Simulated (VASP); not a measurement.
These are vdW-DF2, VASP's PBE PAW potentials (set 64) (plane waves; VASP 6.6.1) values and carry that method's errors.

VASP input:

**INCAR**
```
PREC=Accurate
LUSE_VDW=.TRUE.
SIGMA=0.05   ! width (eV)
LASPH=.TRUE.   ! aspherical one-centre terms
EDIFFG=-0.02
AGGAC=0.0
SYSTEM=WS2
LCHARG=.FALSE.
ZAB_VDW=-1.8867
ALGO=Normal   ! blocked Davidson
ISIF=3   ! ions, shape and volume
EDIFF=1E-6   ! SCF stop (eV)
ENCUT=520   ! plane-wave cut-off (eV)
ISMEAR=0
LWAVE=.FALSE.
NSW=60   ! most ionic steps
NELM=100   ! most electronic steps
LREAL=.FALSE.   ! projection in real space or not
IBRION=2
GGA=ML
LMAXMIX=6   ! l cut-off of mixed one-centre charges
```

KPOINTS:
```
Automatic mesh
0
Gamma
7 7 2
0 0 0
```

### POSCAR
```
WS2
1
    1.5729433991    -2.7244178629    -0.0000000000
    1.5729433991     2.7244178629    -0.0000000000
    0.0000000000    -0.0000000000    12.3157635214
W S
2 4
Direct
  0.3333330000   0.6666670000   0.2500000000
  0.6666670000   0.3333330000   0.7500000000
  0.3333330000   0.6666670000   0.8774502583
  0.6666670000   0.3333330000   0.3774502583
  0.6666670000   0.3333330000   0.1225497417
  0.3333330000   0.6666670000   0.6225497417
```

POTCAR, in this order: W_sv S (PBE.64 set). Program: vasp_std.

The run wrote:

OSZICAR:
```
...
DAV:   1    -0.309441632499E+02   -0.52481E-01   -0.46480E+00   992   0.122E+01    0.220E+00
DAV:   2    -0.309100816600E+02    0.34082E-01   -0.42747E-01  1099   0.395E+00    0.126E+00
DAV:   3    -0.309040348925E+02    0.60468E-02   -0.20967E-02  1167   0.833E-01    0.618E-01
DAV:   4    -0.309005368059E+02    0.34981E-02   -0.26116E-02  1128   0.662E-01    0.223E-01
DAV:   5    -0.309001751395E+02    0.36167E-03   -0.18140E-03  1251   0.239E-01    0.117E-01
DAV:   6    -0.309000930509E+02    0.82089E-04   -0.53798E-04  1227   0.994E-02    0.628E-02
DAV:   7    -0.309001046783E+02   -0.11627E-04   -0.12827E-04  1287   0.534E-02    0.371E-02
DAV:   8    -0.309000963402E+02    0.83381E-05   -0.55226E-05  1232   0.353E-02    0.162E-02
DAV:   9    -0.309000963202E+02    0.19976E-07   -0.25241E-06   957   0.842E-03
   8 F= -.30900096E+02 E0= -.30900096E+02  d E =-.141300E-01
       N       E                     dE             d eps       ncg     rms          rms(c)
DAV:   1    -0.309076898019E+02   -0.75935E-02   -0.16146E-01  1042   0.299E+00    0.576E-01
DAV:   2    -0.309036940046E+02    0.39958E-02   -0.29290E-02  1192   0.111E+00    0.334E-01
DAV:   3    -0.309029146172E+02    0.77939E-03   -0.23722E-03  1160   0.232E-01    0.113E-01
DAV:   4    -0.309026716058E+02    0.24301E-03   -0.85326E-04  1129   0.148E-01    0.657E-02
DAV:   5    -0.309026585109E+02    0.13095E-04   -0.47542E-05  1295   0.477E-02    0.433E-02
DAV:   6    -0.309026485915E+02    0.99194E-05   -0.22628E-05  1178   0.253E-02    0.754E-03
DAV:   7    -0.309026469018E+02    0.16897E-05   -0.73411E-06   983   0.153E-02    0.299E-03
DAV:   8    -0.309026470069E+02   -0.10512E-06   -0.53619E-07   594   0.568E-03
   9 F= -.30902647E+02 E0= -.30902647E+02  d E =-.255069E-02
       N       E                     dE             d eps       ncg     rms          rms(c)
DAV:   1    -0.309528134920E+02   -0.50167E-01   -0.14455E+00  1035   0.895E+00    0.173E+00
DAV:   2    -0.309171862731E+02    0.35627E-01   -0.26641E-01  1201   0.334E+00    0.101E+00
DAV:   3    -0.309099466980E+02    0.72396E-02   -0.22456E-02  1164   0.707E-01    0.340E-01
DAV:   4    -0.309077365741E+02    0.22101E-02   -0.78190E-03  1107   0.447E-01    0.200E-01
DAV:   5    -0.309076468769E+02    0.89697E-04   -0.42246E-04  1281   0.141E-01    0.130E-01
DAV:   6    -0.309075812758E+02    0.65601E-04   -0.20780E-04  1410   0.751E-02    0.224E-02
DAV:   7    -0.309075711044E+02    0.10171E-04   -0.63779E-05  1097   0.419E-02    0.886E-03
DAV:   8    -0.309075716215E+02   -0.51704E-06   -0.40144E-06  1057   0.108E-02
  10 F= -.30907572E+02 E0= -.30907572E+02  d E =-.747530E-02
       N       E                     dE             d eps       ncg     rms          rms(c)
DAV:   1    -0.310857633114E+02   -0.17819E+00   -0.57075E+00  1027   0.178E+01    0.345E+00
DAV:   2    -0.309462276301E+02    0.13954E+00   -0.10854E+00  1201   0.672E+00    0.202E+00
DAV:   3    -0.309157384908E+02    0.30489E-01   -0.97922E-02  1172   0.146E+00    0.680E-01
DAV:   4    -0.309067643400E+02    0.89742E-02   -0.32555E-02  1107   0.900E-01    0.406E-01
DAV:   5    -0.309064437095E+02    0.32063E-03   -0.17450E-03  1288   0.283E-01    0.267E-01
DAV:   6    -0.309061919901E+02    0.25172E-03   -0.84966E-04  1317   0.151E-01    0.489E-02
DAV:   7    -0.309061548050E+02    0.37185E-04   -0.27898E-04  1139   0.880E-02    0.179E-02
DAV:   8    -0.309061562963E+02   -0.14913E-05   -0.13976E-05  1325   0.214E-02    0.153E-02
DAV:   9    -0.309061566037E+02   -0.30740E-06   -0.23388E-06   883   0.818E-03
  11 F= -.30906157E+02 E0= -.30906157E+02  d E =-.606028E-02
       N       E                     dE             d eps       ncg     rms          rms(c)
DAV:   1    -0.309728112240E+02   -0.66655E-01   -0.20564E+00  1049   0.106E+01    0.201E+00
DAV:   2    -0.309216123579E+02    0.51199E-01   -0.36133E-01  1183   0.387E+00    0.115E+00
DAV:   3    -0.309118902950E+02    0.97221E-02   -0.29280E-02  1154   0.808E-01    0.383E-01
DAV:   4    -0.309089313049E+02    0.29590E-02   -0.10273E-02  1104   0.531E-01    0.237E-01
DAV:   5    -0.309088341787E+02    0.97126E-04   -0.56337E-04  1225   0.164E-01    0.144E-01
DAV:   6    -0.309087758030E+02    0.58376E-04   -0.27785E-04  1388   0.854E-02    0.230E-02
DAV:   7    -0.309087671237E+02    0.86793E-05   -0.83027E-05  1125   0.479E-02    0.967E-03
DAV:   8    -0.309087672834E+02   -0.15966E-06   -0.65189E-06  1103   0.132E-02
  12 F= -.30908767E+02 E0= -.30908767E+02  d E =-.867096E-02
       N       E                     dE             d eps       ncg     rms          rms(c)
DAV:   1    -0.309098143279E+02   -0.10472E-02   -0.46136E-02   999   0.131E+00    0.221E-01
DAV:   2    -0.309092895861E+02    0.52474E-03   -0.52044E-03  1111   0.455E-01    0.139E-01
DAV:   3    -0.309091966416E+02    0.92944E-04   -0.29663E-04  1151   0.900E-02    0.636E-02
DAV:   4    -0.309091542934E+02    0.42348E-04   -0.14793E-04  1122   0.555E-02    0.326E-02
DAV:   5    -0.309091519584E+02    0.23349E-05   -0.87571E-06  1194   0.202E-02    0.191E-02
DAV:   6    -0.309091504253E+02    0.15332E-05   -0.33668E-06   974   0.102E-02    0.501E-03
DAV:   7    -0.309091498333E+02    0.59199E-06   -0.16507E-06   601   0.755E-03
  13 F= -.30909150E+02 E0= -.30909150E+02  d E =-.382550E-03
       N       E                     dE             d eps       ncg     rms          rms(c)
DAV:   1    -0.309157917746E+02   -0.66413E-02   -0.41520E-01   999   0.392E+00    0.680E-01
DAV:   2    -0.309111374706E+02    0.46543E-02   -0.46990E-02  1111   0.137E+00    0.415E-01
DAV:   3    -0.309102868561E+02    0.85061E-03   -0.27044E-03  1151   0.271E-01    0.190E-01
DAV:   4    -0.309099141495E+02    0.37271E-03   -0.13231E-03  1100   0.166E-01    0.984E-02
DAV:   5    -0.309099010163E+02    0.13133E-04   -0.77090E-05  1186   0.597E-02    0.573E-02
DAV:   6    -0.309098939927E+02    0.70237E-05   -0.29452E-05  1272   0.298E-02    0.150E-02
DAV:   7    -0.309098907944E+02    0.31983E-05   -0.15073E-05  1111   0.211E-02    0.373E-03
DAV:   8    -0.309098907962E+02   -0.18381E-08   -0.62054E-07   629   0.522E-03
  14 F= -.30909891E+02 E0= -.30909891E+02  d E =-.112351E-02
       N       E                     dE             d eps       ncg     rms          rms(c)
DAV:   1    -0.309329914685E+02   -0.23101E-01   -0.16568E+00   999   0.783E+00    0.139E+00
DAV:   2    -0.309146086732E+02    0.18383E-01   -0.18811E-01  1119   0.274E+00    0.839E-01
DAV:   3    -0.309111714905E+02    0.34372E-02   -0.10810E-02  1159   0.542E-01    0.388E-01
DAV:   4    -0.309096586553E+02    0.15128E-02   -0.53835E-03  1100   0.333E-01    0.201E-01
DAV:   5    -0.309096155205E+02    0.43135E-04   -0.29589E-04  1186   0.116E-01    0.115E-01
DAV:   6    -0.309095934384E+02    0.22082E-04   -0.11378E-04  1273   0.581E-02    0.302E-02
DAV:   7    -0.309095829103E+02    0.10528E-04   -0.59871E-05  1118   0.422E-02    0.718E-03
DAV:   8    -0.309095829972E+02   -0.86896E-07   -0.28211E-06   997   0.104E-02
  15 F= -.30909583E+02 E0= -.30909583E+02  d E =-.815714E-03
       N       E                     dE             d eps       ncg     rms          rms(c)
DAV:   1    -0.309193279588E+02   -0.97450E-02   -0.65105E-01   999   0.487E+00    0.809E-01
DAV:   2    -0.309119067635E+02    0.74212E-02   -0.71895E-02  1111   0.169E+00    0.502E-01
DAV:   3    -0.309106255170E+02    0.12812E-02   -0.39593E-03  1151   0.330E-01    0.227E-01
DAV:   4    -0.309100695104E+02    0.55601E-03   -0.19393E-03  1079   0.202E-01    0.118E-01
DAV:   5    -0.309100571200E+02    0.12390E-04   -0.12556E-04  1194   0.763E-02    0.697E-02
DAV:   6    -0.309100546408E+02    0.24792E-05   -0.46270E-05  1245   0.376E-02    0.174E-02
DAV:   7    -0.309100522247E+02    0.24162E-05   -0.22701E-05  1111   0.252E-02    0.494E-03
DAV:   8    -0.309100522391E+02   -0.14413E-07   -0.10709E-06   673   0.659E-03
  16 F= -.30910052E+02 E0= -.30910052E+02  d E =-.128496E-02
```

**OUTCAR**
```
------------------------ aborting loop because EDIFF is reached ----------------------------------------
  FORCE on cell =-STRESS in cart. coord.  units (eV):
  Direction    XX          YY          ZZ          XY          YZ          ZX
  --------------------------------------------------------------------------------------
  Total       -0.0281828     -0.0281828     -0.0214575      0.0000000      0.0000000      0.0000000
  in kB       -0.3744286     -0.3744286     -0.2850783      0.0000000      0.0000000      0.0000000
  external PRESSURE =      -0.3446451 kB  Pullay stress =       0.0000000 kB
  volume of cell :      120.59
      direct lattice vectors                 reciprocal lattice vectors
     1.641305645 -2.842824743  0.000000000     0.304635521 -0.175881401 -0.000000000
     1.641305645  2.842824743 -0.000000000     0.304635521  0.175881401  0.000000000
     0.000000000 -0.000000000 12.922807532     0.000000000  0.000000000  0.077382565
 POSITION                                       TOTAL-FORCE (eV/Angst)
 -----------------------------------------------------------------------------------
      1.64131      0.94761      3.23070         0.000000      0.000000     -0.000000
      1.64131     -0.94761      9.69211         0.000000     -0.000000     -0.000000
      1.64131      0.94761     11.28167        -0.000000     -0.000000     -0.001251
      1.64131     -0.94761      4.82027         0.000000      0.000000     -0.001251
      1.64131     -0.94761      1.64113         0.000000      0.000000      0.001251
      1.64131      0.94761      8.10254        -0.000000     -0.000000      0.001251
 -----------------------------------------------------------------------------------
    total drift:                               -0.000195      0.001228     -0.000035
  FREE ENERGIE OF THE ION-ELECTRON SYSTEM (eV)
  ---------------------------------------------------
  free  energy   TOTEN  =       -30.9100522391 eV

  energy  without entropy=      -30.9100522391  energy(sigma->0) =      -30.91005224

 reached required accuracy - stopping structural energy minimisation
```
(Selected blocks of OUTCAR.)

### CONTCAR
```
WS2
   1.00000000000000
     1.6413056448355832   -2.8428247429709699    0.0000000000000000
     1.6413056448355832    2.8428247429709699   -0.0000000000000000
     0.0000000000000000   -0.0000000000000000   12.9228075319171776
  W               S
     2     4
Direct
     0.3333330000000032    0.6666669999999968    0.2500000000000000
     0.6666669999999968    0.3333330000000032    0.7500000000000000
     0.3333330000000032    0.6666669999999968    0.8730049382099012
     0.6666669999999968    0.3333330000000032    0.3730049382099014
     0.6666669999999968    0.3333330000000032    0.1269950617900987
     0.3333330000000032    0.6666669999999968    0.6269950617900988
```

**OUTCAR**
```
 val. band max:        5.9616044389   @ k =   0.0000   0.0000   0.0000

 cond. band min:       7.0877220270   @ k =   0.1429   0.1429   0.0000


 Fermi energy:         6.2897136330

 k-point     1 :       0.0000    0.0000    0.0000
  band No.  band energies     occupation
      1     -68.7765      2.00000
      2     -68.7765      2.00000
      3     -32.9620      2.00000
      4     -32.9620      2.00000
      5     -32.9005      2.00000
      6     -32.9005      2.00000
      7     -32.9004      2.00000
      8     -32.9004      2.00000
      9      -8.9057      2.00000
     10      -8.7621      2.00000
     11      -7.5751      2.00000
     12      -7.3187      2.00000
     13      -0.8002      2.00000
     14      -0.0418      2.00000
     15       2.6761      2.00000
     16       2.6761      2.00000
     17       2.6802      2.00000
     18       2.6866      2.00000
     19       2.6866      2.00000
     20       3.7367      2.00000
     21       3.7367      2.00000
     22       3.7704      2.00000
     23       3.7704      2.00000
     24       4.4263      2.00000
     25       5.1560      2.00000
     26       5.9616      2.00000
     27       8.0271      0.00000
     28       8.0271      0.00000
     29       8.0353      0.00000
     30       8.0353      0.00000
     31       8.0450      0.00000

 k-point     2 :       0.1429    0.0000    0.0000
  band No.  band energies     occupation
      1     -68.7746      2.00000
      2     -68.7746      2.00000
      3     -32.9545      2.00000
      4     -32.9545      2.00000
      5     -32.9439      2.00000
      6     -32.9439      2.00000
      7     -32.9108      2.00000
      8     -32.9108      2.00000
      9      -8.6307      2.00000
     10      -8.4897      2.00000
     11      -7.4611      2.00000
     12      -7.2275      2.00000
     13      -0.4496      2.00000
     14       0.3001      2.00000
     15       1.9816      2.00000
     16       2.0089      2.00000
     17       2.2161      2.00000
...
```

Energy and stress use the plane-wave basis of the starting cell. Unless said otherwise, spin-orbit coupling is left out, though it shifts the bands of the heavy elements here.

The compound is WS2 in the 2H layered structure. This run relaxes it. Symmetry was kept, so distortions that lower it aren't found. The start is far from this functional's minimum: the cell grows from 105.55 to 120.59 Å³, so the fixed basis matters and a second run from the final cell is needed for accurate lattice constants. The band edges are the extremes on the 7×7×2 mesh, which misses K and points between the mesh points, so the true gap can be smaller.
